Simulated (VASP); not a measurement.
A convergence study with VASP on black phosphorus (space group no. 64 when undisturbed): a few settings are varied, all else stays as given below, so the limit is that of these other settings. One atom is moved off its site, so that forces are finite.

```yaml
crystal:
  lattice:
    - [1.64672, -5.21380, 0.00000]
    - [1.64672, 5.21380, 0.00000]
    - [0.00000, 0.00000, 4.35810]
  atoms:
    - { symbol: P, position: [0.10170, 0.89830, 0.93087] }
    - { symbol: P, position: [0.39830, 0.60170, 0.41940] }
    - { symbol: P, position: [0.60170, 0.39830, 0.58060] }
    - { symbol: P, position: [0.89830, 0.10170, 0.08060] }
```

Method: PBE GGA, VASP's PBE PAW potentials (set 64) (plane waves; VASP). The last row used: 300 eV cut-off, 8×8×6 Γ-centred mesh, Fermi-Dirac smearing of 0.020 eV, potentials P.

| setting | E extrapolated to zero smearing (eV/atom) | pressure (GPa) | largest force (eV/Å) | irreducible k-points |
|---|---|---|---|---|
| SIGMA = 1.0 | -5.2190 | 4.93 | 0.671 | 114 |
| SIGMA = 0.5 | -5.3190 | 2.44 | 0.465 | 114 |
| SIGMA = 0.2 | -5.3528 | 2.36 | 0.555 | 114 |
| SIGMA = 0.1 | -5.3543 | 2.43 | 0.568 | 114 |
| SIGMA = 0.02 | -5.3544 | 2.49 | 0.574 | 114 |

VASP warned of too few bands at SIGMA = 1.0; SIGMA = 0.5.

Left out are rungs that failed or repeat a setting and relaxations that didn't move; long series are thinned to 24 rows.

The structure is a typed P crystal (space group no. 64). The cell was not relaxed at this level, it is distorted from the ideal structure. At SIGMA = 1.0 and 0.5 the highest band is occupied, so those two rows also carry an error from too few bands.
